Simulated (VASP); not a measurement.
# Vibrations of GaSb at several levels of theory, part 2 of 3

Aim: the vibrations of GaSb at the zone centre, at several levels of theory. The starting structure is a cell with measured lattice constants from the literature and the atomic positions of a computed structure of the Materials Project.

VASP 6.6.1.

Results so far: LDA T2 226.8 cm⁻¹.

### 3. Modes with LDA at the measured cell

Level of this step: LDA; plane waves and PAW (Sb, Ga_d) (VASP).

A relaxation of the atoms in the fixed cell, not shown, had nothing to move.

Contents of INCAR:

```
SYSTEM = GaSb
PREC = Accurate
ENCUT = 450
EDIFF = 1E-08
NELM = 100
ISMEAR = 0
SIGMA = 0.03
LREAL = .FALSE.
ALGO = Normal
GGA = CA
NBANDS = 15
LORBIT = 11
LWAVE = .FALSE.
LCHARG = .FALSE.
KPAR = 8
IBRION = 8
LEPSILON = .TRUE.
LPEAD = .TRUE.
ISIF = 2
```

Contents of POSCAR:

```
GaSb
1.0
    0.0000000000      3.0478000000      3.0478000000
    3.0478000000      0.0000000000      3.0478000000
    3.0478000000      3.0478000000      0.0000000000
Sb Ga
1 1
Direct
    0.2500000000      0.2500000000      0.2500000000
    0.0000000000      0.0000000000      0.0000000000
```

Contents of KPOINTS:

```
Automatic mesh
0
Gamma
10 10 10
0 0 0
```

The projector-augmented-wave data sets are Sb and Ga_d (LDA family, release 64).

On the command line:

```
mpirun -np 8 vasp_std
```

Log:

```text
[banner, memory and clock lines left out]
running    8 mpi-ranks, on    1 nodes
[...]
[... a notice as in an earlier step ...]

 LDA part: xc-table for (Slater(with rela. corr.)+CA(PZ))
 , standard interpolation
 POSCAR, INCAR and KPOINTS ok, starting setup
[...]
entering main loop
       N       E                     dE             d eps       ncg     rms          rms(c)
DAV:   1     0.767704018576E+02    0.76770E+02   -0.81498E+03  1457   0.137E+03
DAV:   2    -0.282828407439E+01   -0.79599E+02   -0.77231E+02  1634   0.285E+02
DAV:   3    -0.868135712515E+01   -0.58531E+01   -0.58286E+01  1711   0.651E+01
DAV:   4    -0.878859295084E+01   -0.10724E+00   -0.10722E+00  1726   0.100E+01
[...]
DAV:  12    -0.866844302879E+01    0.26567E-07   -0.22539E-07  1739   0.348E-03    0.978E-04
DAV:  13    -0.866844303960E+01   -0.10817E-07   -0.20822E-08  1703   0.144E-03    0.680E-04
DAV:  14    -0.866844303904E+01    0.56434E-09   -0.69902E-10  1083   0.315E-04
   1 F= -.86684430E+01 E0= -.86684197E+01  d E =-.467249E-04
[...]
RMM:  10    -0.265178166824E-01    0.91011E-08   -0.40605E-09 10144   0.691E-05    0.591E-06
 first order change of Fermi-energy   0.25486E-03
 force on displaced ion       1 direction 1 :  -7.448   0.000   0.000
 Born effective charge ion    1 direction 1 :   5.805   0.000   0.000
 Linear response progress:
  Degree of freedom:   2/  2
       N       E                     dE             d eps       ncg     rms          rms(c)
RMM:   1    -0.168248195330E+00   -0.16825E+00    0.90045E-02  6370   0.842E+00
RMM:   2    -0.166867551672E+00    0.13806E-02   -0.28011E-02  9519   0.134E+00    0.410E-02
RMM:   3    -0.166914247650E+00   -0.46696E-04   -0.33775E-03  9763   0.426E-01    0.271E-02
RMM:   4    -0.166875050211E+00    0.39197E-04   -0.17684E-03 10811   0.204E-01    0.134E-02
[...]
RMM:  17    -0.166870662290E+00   -0.19028E-07    0.27199E-08  9403   0.663E-05    0.353E-07
RMM:  18    -0.166870679353E+00   -0.17062E-07   -0.35109E-09  8939   0.625E-05    0.126E-07
RMM:  19    -0.166870626977E+00    0.52375E-07    0.11396E-08  7890   0.605E-05    0.788E-08
 first order change of Fermi-energy   0.44909E-05
 force on displaced ion       2 direction 1 :  -7.420   0.000   0.000
 Born effective charge ion    2 direction 1 :   4.617   0.000   0.000
 Born effective charges drift removed
 Linear response finished
```

Run time: 77 s. Hardware: 8 MPI ranks of AMD EPYC 7R43, shared host; peak memory 3.7 GiB.

Parts of OUTCAR (step 3):

```text
  Total       -0.3786831     -0.3786831     -0.3786831      0.0000000      0.0000000     -0.0000000
  in kB      -10.7151216    -10.7151216    -10.7151216      0.0000000      0.0000000     -0.0000000
  external PRESSURE =     -10.7151216 kB  Pullay stress =       0.0000000 kB

 POSITION                                       TOTAL-FORCE (eV/Angst)
 -----------------------------------------------------------------------------------
      1.52390      1.52390      1.52390        -0.000000     -0.000000     -0.000000
      0.00000      0.00000      0.00000         0.000000      0.000000      0.000000
 -----------------------------------------------------------------------------------
    total drift:                               -0.000000     -0.000000      0.000000

 MACROSCOPIC STATIC DIELECTRIC TENSOR IONIC CONTRIBUTION
 ------------------------------------------------------
           0.151879     0.000000     0.000000
           0.000000     0.151879     0.000000
           0.000000     0.000000     0.151879
 ------------------------------------------------------

[... 2 parts as in an earlier step ...]

[... 1 further part left out ...]
```

The dielectric tensor of 1.00 in OUTCAR stands for a response that wasn't computed and is no result; nor are the Born charges and the ionic part that rest on it.

With LDA at the measured cell the mode is T2 213.5 cm⁻¹, -13.3 cm⁻¹ from LDA.

### 4. Modes with PBEsol

PBEsol restores the gradient expansion of exchange and is tuned for the cells of solids. The cell comes from a relaxation at this level, not shown (57.09 Å³).

INCAR, as its differences from that of step 3:

```diff
@@ -9,3 +9,3 @@
 ALGO = Normal
-GGA = CA
+GGA = PS
 NBANDS = 15
```

Contents of POSCAR:

```
GaSb
1.0
    0.0000000000      3.0561581156      3.0561581156
    3.0561581156      0.0000000000      3.0561581156
    3.0561581156      3.0561581156      0.0000000000
Sb Ga
1 1
Direct
    0.2500000000      0.2500000000      0.2500000000
    0.0000000000      0.0000000000      0.0000000000
```

KPOINTS is that of step 3.

The projector-augmented-wave data sets are Sb and Ga_d (PBE family, release 64).

On the command line:

```
mpirun -np 8 vasp_std
```

Log:

```text
[banner, memory and clock lines left out]
running    8 mpi-ranks, on    1 nodes
[...]
[... a notice as in an earlier step ...]

|                                                                             |
|               ----> ADVICE to this user running VASP <----                  |
|                                                                             |
|     You enforced a specific xc type in the INCAR file but a different       |
|     [... a line on the potential file left out ...]
|     I HOPE YOU KNOW WHAT YOU ARE DOING!                                     |
|                                                                             |

 LDA part: xc-table for (Slater+PW92), standard interpolation
 POSCAR, INCAR and KPOINTS ok, starting setup
[...]
entering main loop
       N       E                     dE             d eps       ncg     rms          rms(c)
DAV:   1     0.753820571215E+02    0.75382E+02   -0.80881E+03  1434   0.133E+03
DAV:   2    -0.263894461167E+01   -0.78021E+02   -0.75550E+02  1648   0.281E+02
[...]
RMM:  11    -0.256647178165E-01    0.56680E-08    0.13043E-09 10476   0.273E-05    0.431E-06
 first order change of Fermi-energy   0.29181E-03
 force on displaced ion       1 direction 1 :  -7.580   0.000   0.000
 Born effective charge ion    1 direction 1 :   5.774   0.000   0.000
 Linear response progress:
  Degree of freedom:   2/  2
       N       E                     dE             d eps       ncg     rms          rms(c)
RMM:   1    -0.166057499717E+00   -0.16606E+00    0.64323E-02  6386   0.799E+00
RMM:   2    -0.164885250492E+00    0.11722E-02   -0.27068E-02  9576   0.132E+00    0.397E-02
RMM:   3    -0.164937564687E+00   -0.52314E-04   -0.30177E-03  9951   0.401E-01    0.274E-02
RMM:   4    -0.164864425913E+00    0.73139E-04   -0.16580E-03 10798   0.181E-01    0.117E-02
[...]
RMM:  13    -0.164830801565E+00   -0.10830E-06    0.24218E-07 10333   0.129E-04    0.291E-06
RMM:  14    -0.164830788475E+00    0.13090E-07   -0.79269E-08 10278   0.730E-05    0.408E-06
RMM:  15    -0.164830789010E+00   -0.53450E-09    0.82463E-08 10634   0.447E-05    0.178E-06
 first order change of Fermi-energy   0.10287E-03
 force on displaced ion       2 direction 1 :  -7.588  -0.000  -0.000
 Born effective charge ion    2 direction 1 :   4.591   0.000   0.000
 Born effective charges drift removed
 Linear response finished
```

The job ended after 83 s (8 MPI ranks; peak memory 3.9 GiB).

From OUTCAR (step 4):

```text
  Total        0.0020953      0.0020953      0.0020953     -0.0000000      0.0000000     -0.0000000
  in kB        0.0588030      0.0588030      0.0588030     -0.0000000      0.0000000     -0.0000000
  external PRESSURE =       0.0588030 kB  Pullay stress =       0.0000000 kB

 POSITION                                       TOTAL-FORCE (eV/Angst)
 -----------------------------------------------------------------------------------
      1.52808      1.52808      1.52808        -0.000000     -0.000000     -0.000000
      0.00000      0.00000      0.00000         0.000000      0.000000      0.000000
 -----------------------------------------------------------------------------------
    total drift:                                0.000000      0.000000      0.000000

 MACROSCOPIC STATIC DIELECTRIC TENSOR IONIC CONTRIBUTION
 ------------------------------------------------------
           0.146226     0.000000    -0.000000
           0.000000     0.146226    -0.000000
          -0.000000    -0.000000     0.146226
 ------------------------------------------------------

[... 2 parts as in an earlier step ...]

[... 1 further part left out ...]
```

The dielectric tensor of 1.00 in OUTCAR stands for a response that wasn't computed and is no result; nor are the Born charges and the ionic part that rest on it.

With PBEsol the mode is T2 215.7 cm⁻¹, -11.1 cm⁻¹ from LDA.

### 5. Modes with PBE

PBE, the usual starting point, adds the gradient of the density. The cell comes from a relaxation at this level, not shown (60.01 Å³).

INCAR, as its differences from that of step 4:

```diff
@@ -9,3 +9,3 @@
 ALGO = Normal
-GGA = PS
+GGA = PE
 NBANDS = 15
```

Contents of POSCAR:

```
GaSb
1.0
    0.0000000000      3.1074682908      3.1074682908
    3.1074682908      0.0000000000      3.1074682908
    3.1074682908      3.1074682908      0.0000000000
Sb Ga
1 1
Direct
    0.2500000000      0.2500000000      0.2500000000
    0.0000000000      0.0000000000      0.0000000000
```

KPOINTS is that of step 4.

On the command line:

```
mpirun -np 8 vasp_std
```

Log:

```text
[banner, memory and clock lines left out]
running    8 mpi-ranks, on    1 nodes
[...]
[... a notice as in an earlier step ...]

 LDA part: xc-table for (Slater+PW92), standard interpolation
 POSCAR, INCAR and KPOINTS ok, starting setup
[...]
entering main loop
       N       E                     dE             d eps       ncg     rms          rms(c)
DAV:   1     0.774039785943E+02    0.77404E+02   -0.80491E+03  1418   0.133E+03
DAV:   2    -0.146183092560E+01   -0.78866E+02   -0.76315E+02  1585   0.285E+02
DAV:   3    -0.731292982470E+01   -0.58511E+01   -0.58363E+01  1669   0.649E+01
DAV:   4    -0.741630406414E+01   -0.10337E+00   -0.10335E+00  1727   0.979E+00
[...]
DAV:  13    -0.736937331885E+01    0.19056E-06   -0.68231E-08  1711   0.276E-03    0.172E-04
DAV:  14    -0.736937336203E+01   -0.43179E-07   -0.13907E-08  1635   0.852E-04    0.776E-05
DAV:  15    -0.736937336690E+01   -0.48690E-08   -0.57880E-10  1314   0.189E-04
   1 F= -.73693734E+01 E0= -.73693502E+01  d E =-.462787E-04
[...]
RMM:  11    -0.256973022841E-01    0.29705E-08    0.70637E-09 10724   0.379E-05    0.550E-06
 first order change of Fermi-energy   0.26256E-03
 force on displaced ion       1 direction 1 :  -6.845  -0.000  -0.000
 Born effective charge ion    1 direction 1 :   5.773   0.000   0.000
 Linear response progress:
  Degree of freedom:   2/  2
       N       E                     dE             d eps       ncg     rms          rms(c)
RMM:   1    -0.165399206850E+00   -0.16540E+00    0.59357E-02  6388   0.787E+00
RMM:   2    -0.164541286645E+00    0.85792E-03   -0.26859E-02  9504   0.130E+00    0.384E-02
RMM:   3    -0.164559459035E+00   -0.18172E-04   -0.31401E-03  9936   0.404E-01    0.254E-02
RMM:   4    -0.164435766553E+00    0.12369E-03   -0.13733E-03 10786   0.186E-01    0.117E-02
[...]
RMM:  14    -0.164424296787E+00   -0.47946E-07    0.15595E-07 10775   0.966E-05    0.123E-06
RMM:  15    -0.164424320528E+00   -0.23742E-07    0.73681E-08 10995   0.667E-05    0.236E-07
RMM:  16    -0.164424318741E+00    0.17871E-08    0.38459E-08 10346   0.512E-05    0.870E-07
 first order change of Fermi-energy  -0.95506E-05
 force on displaced ion       2 direction 1 :  -6.861  -0.000  -0.000
 Born effective charge ion    2 direction 1 :   4.579   0.000   0.000
 Born effective charges drift removed
 Linear response finished
```

Run time: 76 s. Hardware: 8 MPI ranks; peak memory 4 GiB.

From OUTCAR (step 5):

```text
  Total       -0.0018661     -0.0018661     -0.0018661     -0.0000000      0.0000000     -0.0000000
  in kB       -0.0498196     -0.0498196     -0.0498196     -0.0000000      0.0000000     -0.0000000
  external PRESSURE =      -0.0498196 kB  Pullay stress =       0.0000000 kB

 POSITION                                       TOTAL-FORCE (eV/Angst)
 -----------------------------------------------------------------------------------
      1.55373      1.55373      1.55373        -0.000000      0.000000      0.000000
      0.00000      0.00000      0.00000         0.000000     -0.000000     -0.000000
 -----------------------------------------------------------------------------------
    total drift:                                0.000002      0.000002      0.000001

 MACROSCOPIC STATIC DIELECTRIC TENSOR IONIC CONTRIBUTION
 ------------------------------------------------------
           0.156745     0.000000     0.000000
           0.000000     0.156745    -0.000000
           0.000000    -0.000000     0.156745
 ------------------------------------------------------

[... 2 parts as in an earlier step ...]

[... 1 further part left out ...]
```

The dielectric tensor of 1.00 in OUTCAR stands for a response that wasn't computed and is no result; nor are the Born charges and the ionic part that rest on it.

With PBE the mode is T2 205.1 cm⁻¹, -21.7 cm⁻¹ from LDA.

### 6. Modes with PBEsol + D3(BJ)

D3 with Becke-Johnson damping keeps a finite attraction at short range. The cell comes from a relaxation at this level, not shown (55.17 Å³).

Contents of INCAR:

```
SYSTEM = GaSb
PREC = Accurate
ENCUT = 450
EDIFF = 1E-08
NELM = 100
ISMEAR = 0
SIGMA = 0.03
LREAL = .FALSE.
ALGO = Normal
GGA = PS
IVDW = 12
NBANDS = 15
LORBIT = 11
LWAVE = .FALSE.
LCHARG = .FALSE.
KPAR = 8
IBRION = 6
NFREE = 2
POTIM = 0.015
NSW = 1
ISIF = 2
```

Contents of POSCAR:

```
GaSb
1.0
    0.0000000000      3.0214363367      3.0214363367
    3.0214363367      0.0000000000      3.0214363367
    3.0214363367      3.0214363367      0.0000000000
Sb Ga
1 1
Direct
    0.2500000000      0.2500000000      0.2500000000
    0.0000000000      0.0000000000      0.0000000000
```

KPOINTS is that of step 5.

On the command line:

```
mpirun -np 8 vasp_std
```

Log:

```text
[banner, memory and clock lines left out]
running    8 mpi-ranks, on    1 nodes
[...]
[... a notice as in an earlier step ...]

 [... a notice as in an earlier step ...]

 LDA part: xc-table for (Slater+PW92), standard interpolation
 POSCAR, INCAR and KPOINTS ok, starting setup
[...]
entering main loop
       N       E                     dE             d eps       ncg     rms          rms(c)
DAV:   1     0.780326310487E+02    0.78033E+02   -0.82218E+03  1410   0.138E+03
DAV:   2    -0.212237401736E+01   -0.80155E+02   -0.77080E+02  1592   0.292E+02
DAV:   3    -0.813853259565E+01   -0.60162E+01   -0.59971E+01  1676   0.660E+01
DAV:   4    -0.824688848675E+01   -0.10836E+00   -0.10834E+00  1727   0.101E+01
[...]
DAV:  14    -0.814074737517E+01   -0.38661E-07   -0.41054E-09  1412   0.946E-04    0.145E-04
DAV:  15    -0.814074738740E+01   -0.12231E-07   -0.93756E-10  1055   0.383E-04    0.761E-05
DAV:  16    -0.814074738392E+01    0.34806E-08   -0.18544E-10   908   0.172E-04
   1 F= -.88124677E+01 E0= -.88124677E+01  d E =-.894924E-12
[... from here on, the cycles between the ionic steps are left out ...]
   2 F= -.88114860E+01 E0= -.88114860E+01  d E =-.154338E-09
   3 F= -.88114861E+01 E0= -.88114861E+01  d E =-.154367E-09
   4 F= -.88114941E+01 E0= -.88114941E+01  d E =-.154326E-09
   5 F= -.88114940E+01 E0= -.88114940E+01  d E =-.154146E-09
 Finite differences progress:
  Degree of freedom:   2/  2
  Displacement:        2/  2
  Total:               4/  4
```

Wall time 39 s (8 MPI ranks); peak memory 2.6 GiB; 5 min of CPU time.

OUTCAR, selected parts (step 6):

```text
 Edisp (eV)   -0.67172

 Edisp (eV)   -0.67172

  Total       0.00025     0.00282     0.00282     0.00000    -0.12442     0.00000
  in kB       0.00716     0.08187     0.08187     0.00000    -3.61340     0.00000
  external pressure =        0.06 kB  Pullay stress =        0.00 kB

 POSITION                                       TOTAL-FORCE (eV/Angst)
 -----------------------------------------------------------------------------------
      1.51072      1.51072      1.51072        -0.130450      0.000000      0.000000
     -0.01500      0.00000      0.00000         0.130450      0.000000      0.000000
 -----------------------------------------------------------------------------------
    total drift:                               -0.000883     -0.000002     -0.000001

  FREE ENERGIE OF THE ION-ELECTRON SYSTEM (eV)
  ---------------------------------------------------
  free  energy   TOTEN  =        -8.8114939507 eV

  energy  without entropy=       -8.8114939505  energy(sigma->0) =       -8.81149395

[... 1 part as in an earlier step ...]

[... 2 further parts left out ...]
[key lines of the parts left out:]
E-fermi :   5.2684
```

The last energy, forces and stress in OUTCAR belong to the last displaced cell, not to that of POSCAR.

With PBEsol + D3(BJ) the mode is T2 231.1 cm⁻¹, +4.3 cm⁻¹ from LDA.

### 7. Modes with r2SCAN

r2SCAN adds the kinetic-energy density, costs more than a GGA and is run with LASPH. The cell comes from a relaxation at this level, not shown (57.68 Å³).

INCAR, as its differences from that of step 6:

```diff
@@ -9,4 +9,4 @@
 ALGO = Normal
-GGA = PS
-IVDW = 12
+METAGGA = R2SCAN
+LASPH = .TRUE.
 NBANDS = 15
```

Contents of POSCAR:

```
GaSb
1.0
    0.0000000000      3.0666107397      3.0666107397
    3.0666107397      0.0000000000      3.0666107397
    3.0666107397      3.0666107397      0.0000000000
Sb Ga
1 1
Direct
    0.2500000000      0.2500000000      0.2500000000
    0.0000000000      0.0000000000      0.0000000000
```

KPOINTS is that of step 6.

On the command line:

```
mpirun -np 8 vasp_std
```

Log:

```text
[banner, memory and clock lines left out]
running    8 mpi-ranks, on    1 nodes
[...]
[... a notice as in an earlier step ...]

 [... a notice as in an earlier step ...]

 LDA part: xc-table for (None), standard interpolation
 POSCAR, INCAR and KPOINTS ok, starting setup
[...]
entering main loop
       N       E                     dE             d eps       ncg     rms          rms(c)
DAV:   1     0.474110724207E+02    0.47411E+02   -0.83702E+03  1426   0.138E+03
DAV:   2    -0.332616069017E+02   -0.80673E+02   -0.78191E+02  1585   0.297E+02
DAV:   3    -0.393326722180E+02   -0.60711E+01   -0.60383E+01  1739   0.672E+01
DAV:   4    -0.394363713550E+02   -0.10370E+00   -0.10368E+00  1664   0.986E+00
[...]
DAV:  15    -0.376045246029E+02   -0.35511E-06   -0.30294E-08  1794   0.268E-03    0.252E-04
DAV:  16    -0.376045246258E+02   -0.22875E-07   -0.14362E-08  1020   0.225E-03    0.359E-05
DAV:  17    -0.376045246176E+02    0.81495E-08   -0.66631E-10   929   0.291E-04
   1 F= -.37604525E+02 E0= -.37604525E+02  d E =-.105831E-12
[... from here on, the cycles between the ionic steps are left out ...]
   2 F= -.37603595E+02 E0= -.37603595E+02  d E =-.452470E-17
   3 F= -.37603596E+02 E0= -.37603596E+02  d E =-.449326E-17
   4 F= -.37603535E+02 E0= -.37603535E+02  d E =-.462896E-17
   5 F= -.37603532E+02 E0= -.37603532E+02  d E =-.465724E-17
 Finite differences progress:
  Degree of freedom:   2/  2
  Displacement:        2/  2
  Total:               4/  4
```

Elapsed: 3.1 min, on 8 MPI ranks; peak memory 2.5 GiB; 25 min of CPU time.

OUTCAR, selected parts (step 7):

```text
  Total        0.0015188      0.0076236      0.0076236      0.0000000     -0.1031712      0.0000000
  in kB        0.0421896      0.2117701      0.2117701      0.0000000     -2.8659132      0.0000000
  external PRESSURE =       0.1552432 kB  Pullay stress =       0.0000000 kB

 POSITION                                       TOTAL-FORCE (eV/Angst)
 -----------------------------------------------------------------------------------
      1.53331      1.53331      1.53331        -0.127191     -0.000000     -0.000000
     -0.01500      0.00000      0.00000         0.127191      0.000000      0.000000
 -----------------------------------------------------------------------------------
    total drift:                                0.007664     -0.000010     -0.000010

  FREE ENERGIE OF THE ION-ELECTRON SYSTEM (eV)
  ---------------------------------------------------
  free  energy   TOTEN  =       -37.6035315924 eV

  energy  without entropy=      -37.6035315924  energy(sigma->0) =      -37.60353159

[... 1 part as in an earlier step ...]

[... 2 further parts left out ...]
[key lines of the parts left out:]
E-fermi :   4.8396
```

With r2SCAN the mode is T2 226.7 cm⁻¹, -0.1 cm⁻¹ from LDA.

(Continued in part 3 of 3.)

[Lines on the potential files, build, host, timing and source positions are cut from VASP's logs without a mark.]

[Logs are printed without paths, hosts, clocks, repeated set-up lines and the standing remarks that a program may print on its own settings, such as how far it seeks lower states.]

[Hosts, paths, dates, database ids (printed as entryN), source tags and the programs' standing remarks are cut or masked in the printed files.]
